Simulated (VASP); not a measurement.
# CrAsO4 (P1) in VASP: single point with PBE+U

Aim: the single point of CrAsO4 with PBE+U.

Program: VASP 6.6.1. These are calculated values, not measurements. Logs are shortened: lines on timing, memory, paths and dates and some standing lists are left out, and cuts for length are marked.

## 1. The cell of the first run

The typed cell holds 6 atoms: a = 4.695 Å, b = 4.679 Å, c = 4.691 Å, α = 118.48°, β = 118.73°, γ = 92.74°.

## 2. Single point, PBE+U

Input file INCAR:

```
PREC = Accurate ; ENCUT = 520
EDIFF = 1E-6 ; ISMEAR = -5
SIGMA = 0.1 ; LREAL = False
LASPH = True ; NELM = 150
ALGO = Normal ; ISIF = 2
LWAVE = False ; LCHARG = True
LMAXMIX = 4 ; LDAU = True
LDAUTYPE = 1 ; LDAUL = 2 -1 -1
LDAUU = 4.86 0 0 ; LDAUJ = 0.45 0 0
LDAUPRINT = 1 ; GGA = PE
LELF = True ; LVHAR = True
NBANDS = 30
```

Input file KPOINTS:

```
Automatic mesh
0
Gamma
  5 5 5
```

Input file POSCAR:

```
CrAsO4
1.0
   -2.4121000000      2.3934310000      3.2397260000
    2.3901710000     -2.3997480000      3.2282050000
    2.4019490000      2.3895970000     -3.2443870000
Cr As O
1 1 4
Direct
    0.9977240000      0.0224500000      0.0269800000
    0.2519710000      0.7470720000      0.5025920000
    0.3885690000      0.3587370000      0.5139700000
    0.6236530000      0.1480610000      0.0135960000
    0.8522980000      0.9060630000      0.5072150000
    0.0916640000      0.5765730000      0.9188480000
```

Potentials or basis: VASP PAW PBE potentials, release 64 (Cr_pv, As, O).

On the command line:

```sh
$ cat potpaw_PBE.64/Cr_pv/POTCAR potpaw_PBE.64/As/POTCAR potpaw_PBE.64/O/POTCAR > POTCAR
$ mpirun -np 1 vasp_std > vasp.out
```

OUTCAR:

```text
PREC = Accurate
   ENCUT = 520
   EDIFF = 1E-6
   ISMEAR = -5
   LREAL = False
   LASPH = True
   NELM = 150
   ISIF = 2
   GGA = PE

 ion  position               nearest neighbor table
   1  0.998  0.022  0.027-   3 1.82   4 1.86   5 1.95   6 2.02   2 2.78   2 2.87   2 2.90   2 3.01

   2  0.252  0.747  0.503-   4 1.92   3 1.97   5 2.06   6 2.14   1 2.78   1 2.87   1 2.90   1 3.01

   3  0.389  0.359  0.514-   1 1.82   2 1.97
   4  0.624  0.148  0.014-   1 1.86   2 1.92
   5  0.852  0.906  0.507-   1 1.95   2 2.06
   6  0.092  0.577  0.919-   1 2.02   2 2.14

  LATTYP: Found a triclinic cell.
 ALAT       =     4.6949507896
 B/A-ratio  =     1.4451739528
 C/A-ratio  =     0.9930161628
 COS(alpha) =     0.0009839473
 COS(beta)  =     0.4754419743
 COS(gamma) =     0.7249342678

  Lattice vectors:

 A1 = (   2.4121000000,  -2.3934310000,  -3.2397260000)
 A2 = (   4.8022710000,  -4.7931790000,  -0.0115210000)
 A3 = (  -2.3800200000,  -2.3832800000,  -3.2235440000)

Analysis of symmetry for initial positions (statically):
=====================================================================
 Subroutine PRICEL returns:
 Original cell was already a primitive cell.

 Routine SETGRP: Setting up the symmetry group for a
 triclinic supercell.

 Subroutine GETGRP returns: Found  1 space group operations
 (whereof  1 operations were pure point group operations)
 out of a pool of  2 trial point group operations.

The static configuration has the point symmetry C_1 .

Analysis of symmetry for dynamics (positions and initial velocities):
=====================================================================
 Subroutine PRICEL returns:
 Original cell was already a primitive cell.

 Routine SETGRP: Setting up the symmetry group for a
 triclinic supercell.

 Subroutine GETGRP returns: Found  1 space group operations
 (whereof  1 operations were pure point group operations)
 out of a pool of  2 trial point group operations.

The dynamic configuration has the point symmetry C_1 .

 Subroutine INISYM returns: Found  1 space group operations
 (whereof  1 operations are pure point group operations),
 and found     1 'primitive' translations

----------------------------------------------------------------------------------------

                                     Primitive cell

  volume of cell :      74.1240

  direct lattice vectors                    reciprocal lattice vectors
    -2.412100000  2.393431000  3.239726000     0.000965979  0.209225496  0.154816565
     2.390171000 -2.399748000  3.228205000     0.209201650  0.000595344  0.155318810
     2.401949000  2.389597000 -3.244387000     0.209122809  0.209517290  0.000913642

  length of vectors
     4.694950790  4.678997264  4.691010534     0.260277564  0.260556362  0.296024794

  position of ions in fractional coordinates (direct lattice)
     0.997724000  0.022450000  0.026980000
     0.251971000  0.747072000  0.502592000
     0.388569000  0.358737000  0.513970000
     0.623653000  0.148061000  0.013596000
     0.852298000  0.906063000  0.507215000
     0.091664000  0.576573000  0.918848000

  ion indices of the primitive-cell ions
   primitive index   ion index
                 1           1
                 2           2
                 3           3
                 4           4
                 5           5
                 6           6

[... 61 lines left out ...]
   NGX,Y,Z   is equivalent  to a cutoff of  12.75, 12.79, 12.76 a.u.
   NGXF,Y,Z  is equivalent  to a cutoff of  25.49, 25.58, 25.52 a.u.
 SYSTEM =  unknown system
   PREC   = accura    normal or accurate (medium, high low for compatibility)
   ISTART =      0    job   : 0-new  1-cont  2-samecut
   ICHARG =      2    charge: 1-file 2-atom 10-const
   ISPIN  =      1    spin polarized calculation?
   LNONCOLLINEAR =      F non collinear calculations
   LSORBIT =      F    spin-orbit coupling
   LASPH  =      T    aspherical Exc in radial PAW
   ENCUT  =  520.0 eV  38.22 Ry    6.18 a.u.   8.73  8.70  8.72*2*pi/ulx,y,z
   NELM   =    150;   NELMIN=  2; NELMDL= -5     # of ELM steps
   EDIFF  = 0.1E-05   stopping-criterion for ELM
   LREAL  =      F    real-space projection
   EDIFFG = 0.1E-04   stopping-criterion for IOM
   NSW    =      0    number of steps for IOM
   IBRION =     -1    ionic relax: 0-MD 1-quasi-New 2-CG
   NFREE  =      0    steps in history (QN), initial steepest desc. (CG)
   ISIF   =      2    stress and relaxation
   ISYM   =      2    0-nonsym 1-usesym 2-fastsym
   POTIM  = 0.5000    time-step for ionic-motion
   TEBEG  =    0.0;   TEEND  =   0.0 temperature during run
   PSTRESS=    0.0 pullay stress
   NELECT =      41.0000    total number of electrons
   NUPDOWN=      -1.0000    fix difference up-down
   EMIN   =  10.00;   EMAX   =-10.00  energy-range for DOS
   EFERMI =   0.00;   METHOD = LEGACY
   ISMEAR =    -5;   SIGMA  =   0.10  broadening in eV -4-tet -1-fermi 0-gaus
   EFERMI_NEDOS =   21; number of points for ismear=-14 and -15
   IALGO  =     38    algorithm
   IMIX   =      4    mixing-type and parameters
     AMIX     =   0.40;   BMIX     =  1.00
     AMIX_MAG =   1.60;   BMIX_MAG =  1.00
  volume/ion in A,a.u.               =      12.35        83.37
  Fermi-wavevector in a.u.,A,eV,Ry     =   1.343847  2.539503 24.571107  1.805925
  Thomas-Fermi vector in A             =   2.471888
   LORBIT       =      0    0 simple, 1 ext, 2 COOP (PROOUT), +10 PAW based schemes
 LDA+U is selected, type is set to LDAUTYPE =  1
   angular momentum for each species LDAUL =     2   -1   -1
   U (eV)           for each species LDAUU =   4.9  0.0  0.0
   J (eV)           for each species LDAUJ =   0.5  0.0  0.0
   GGA     = PE    functional components
   LHFCALC =     F    Hartree Fock is set to
   AEXX    =    0.0000 exact exchange contribution
   IVDW    =     0    specifies the selected vdW correction
   LEPSILON=     F    determine dielectric tensor
   LRPA    =     F    only Hartree local field effects (RPA)
 non-spin polarized calculation
 Fermi weights with tetrahedron method with Bloechl corrections
  energy-cutoff  :      520.00
  volume of cell :       74.12
 maximum number of plane-waves:      2013
   NGX = 17   NGY = 17   NGZ = 17

atom =   1  type =  1  l = 2

 onsite density matrix

spin component  1

  0.3780 -0.0077 -0.0013  0.0173 -0.0189
 -0.0077  0.2499 -0.1045  0.0003 -0.0166
 -0.0013 -0.1045  0.8271  0.0838 -0.0716
  0.0173  0.0003  0.0838  0.2138 -0.0107
 -0.0189 -0.0166 -0.0716 -0.0107  0.3516

spin component  2

  0.3780 -0.0077 -0.0013  0.0173 -0.0189
 -0.0077  0.2499 -0.1045  0.0003 -0.0166
 -0.0013 -0.1045  0.8271  0.0838 -0.0716
  0.0173  0.0003  0.0838  0.2138 -0.0107
 -0.0189 -0.0166 -0.0716 -0.0107  0.3516

 occupancies and eigenvectors

  o =  0.1941  v = -0.1104 -0.4079 -0.1938  0.8813 -0.0847  0.0000  0.0000  0.0000  0.0000  0.0000      0.0000  0.0000  0.0000  0.0000  0.0000  0.0000  0.0000  0.0000  0.0000  0.0000
  o =  0.1941  v =  0.0000  0.0000  0.0000  0.0000  0.0000 -0.1104 -0.4079 -0.1938  0.8813 -0.0847      0.0000  0.0000  0.0000  0.0000  0.0000  0.0000  0.0000  0.0000  0.0000  0.0000
  o =  0.2314  v = -0.0230 -0.8566 -0.1151 -0.4467 -0.2299  0.0000  0.0000  0.0000  0.0000  0.0000      0.0000  0.0000  0.0000  0.0000  0.0000  0.0000  0.0000  0.0000  0.0000  0.0000
  o =  0.2314  v =  0.0000  0.0000  0.0000  0.0000  0.0000 -0.0230 -0.8566 -0.1151 -0.4467 -0.2299      0.0000  0.0000  0.0000  0.0000  0.0000  0.0000  0.0000  0.0000  0.0000  0.0000
  o =  0.3422  v =  0.3959 -0.2677  0.0683  0.0248  0.8754  0.0000  0.0000  0.0000  0.0000  0.0000      0.0000  0.0000  0.0000  0.0000  0.0000  0.0000  0.0000  0.0000  0.0000  0.0000
  o =  0.3422  v =  0.0000  0.0000  0.0000  0.0000  0.0000  0.3959 -0.2677  0.0683  0.0248  0.8754      0.0000  0.0000  0.0000  0.0000  0.0000  0.0000  0.0000  0.0000  0.0000  0.0000
  o =  0.3875  v =  0.0000  0.0000  0.0000  0.0000  0.0000  0.9113  0.0470 -0.0663  0.0833 -0.3950      0.0000  0.0000  0.0000  0.0000  0.0000  0.0000  0.0000  0.0000  0.0000  0.0000
  o =  0.3875  v =  0.9113  0.0470 -0.0663  0.0833 -0.3950  0.0000  0.0000  0.0000  0.0000  0.0000      0.0000  0.0000  0.0000  0.0000  0.0000  0.0000  0.0000  0.0000  0.0000  0.0000
  o =  0.8652  v =  0.0000  0.0000  0.0000  0.0000  0.0000 -0.0096  0.1611 -0.9696 -0.1271  0.1329      0.0000  0.0000  0.0000  0.0000  0.0000  0.0000  0.0000  0.0000  0.0000  0.0000
  o =  0.8652  v = -0.0096  0.1611 -0.9696 -0.1271  0.1329  0.0000  0.0000  0.0000  0.0000  0.0000      0.0000  0.0000  0.0000  0.0000  0.0000  0.0000  0.0000  0.0000  0.0000  0.0000

 number of electron      41.0000003 magnetization

 Free energy of the ion-electron system (eV)
  ---------------------------------------------------
  ext. energy  EPLUGINS =         0.00000000
  ---------------------------------------------------
  free energy    TOTEN  =       -33.00971204 eV

  energy without entropy =      -33.00971204  energy(sigma->0) =      -33.00971204

 E-fermi :   3.1918     XC(G=0): -10.4927

 val. band max:        3.2013646149   @ k =  -0.2000  -0.4000   0.2000
 cond. band min:       3.2107609321   @ k =   0.2000   0.2000  -0.0000
 fundamental gap:      0.0093963172
 Fermi energy:         3.1917802549

 k-point     1 :       0.0000    0.0000    0.0000
  band No.  band energies     occupation
      1     -41.2052      2.00000
      2     -40.8147      2.00000
      3     -40.2012      2.00000
      4     -16.2168      2.00000
      5     -14.6679      2.00000
      6     -14.2056      2.00000
[... 781 lines left out ...]
     29       9.3315      0.00000
     30      13.0156      0.00000

 [... further k-points ...]

------------------------ aborting loop because EDIFF is reached ----------------------------------------

  FORCE on cell =-STRESS in cart. coord.  units (eV):
  Direction    XX          YY          ZZ          XY          YZ          ZX
  --------------------------------------------------------------------------------------
  -------------------------------------------------------------------------------------
  Total       -6.3277607     -5.1616925     -1.0698742      0.0737180      1.7684583      1.7514144
  in kB     -136.7735076   -111.5691341    -23.1251555      1.5934030     38.2249361     37.8565343
  external PRESSURE =     -90.4892657 kB  Pullay stress =       0.0000000 kB

 VOLUME and BASIS-vectors are now :
 -----------------------------------------------------------------------------
  energy-cutoff  :      520.00
  volume of cell :       74.12
      direct lattice vectors                 reciprocal lattice vectors
    -2.412100000  2.393431000  3.239726000     0.000965979  0.209225496  0.154816565
     2.390171000 -2.399748000  3.228205000     0.209201650  0.000595344  0.155318810
     2.401949000  2.389597000 -3.244387000     0.209122809  0.209517290  0.000913642

 POSITION                                       TOTAL-FORCE (eV/Angst)
 -----------------------------------------------------------------------------------
     -2.28815      2.39858      3.21729        -1.892338     -0.342983      0.107853
      2.38505      0.01128      1.59742         0.474580     -0.936614     -0.058405
      1.15471      1.29732      0.74942         0.011126     -2.249872     -0.190341
     -1.11777      1.16985      2.45433        -2.302485      0.392656      0.043075
      1.32812      1.07763      4.04057        -0.055016      2.973974     -0.561355
      3.36403      1.03144     -0.82284         3.764132      0.162839      0.659174
 -----------------------------------------------------------------------------------
    total drift:                                0.000320     -0.000264     -0.000067

  FREE ENERGIE OF THE ION-ELECTRON SYSTEM (eV)
  ---------------------------------------------------
  free  energy   TOTEN  =       -33.0097120395 eV

  energy  without entropy=      -33.0097120395  energy(sigma->0) =      -33.00971204
```

It took 3.6 min on 1 thread of Intel Xeon 6975P-C (Granite Rapids), shared host; peak memory 0.28 GiB.

What came out:

```
Free energy            : -33.0097 eV
Pressure               : -9.0 GPa
Largest force          : 3.825 eV/Å
Band gap on the k mesh : zero (an odd number of electrons rules out a gap without spin polarisation)
```

Forces in eV/Å, atoms in the order of the input:
```
Cr  -1.892 -0.343  0.108
As   0.475 -0.937 -0.058
O    0.011 -2.250 -0.190
O   -2.302  0.393  0.043
O   -0.055  2.974 -0.561
O    3.764  0.163  0.659
```

Stress tensor (GPa, compression positive):
```
-13.68   0.16   3.79
  0.16 -11.16   3.82
  3.79   3.82  -2.31
```

Eigenvalues of the final occupation matrices:
```
    site  spin  trace               eigenvalues
site 1 d     1   2.02  0.19 0.23 0.34 0.39 0.87
site 1 d     2   2.02  0.19 0.23 0.34 0.39 0.87
```

Caveat: the stress differs along the axes, from -14 to -2 GPa; an odd number of electrons without spin polarisation forces a metal; a magnetic or distorted state may lie lower; the run has no spin polarisation; U without spin polarisation on a metal has little footing; tetrahedron occupations give inexact forces and stress in metals. Spin polarisation is off, so any magnetic state and its effect on volume and gap are missing.
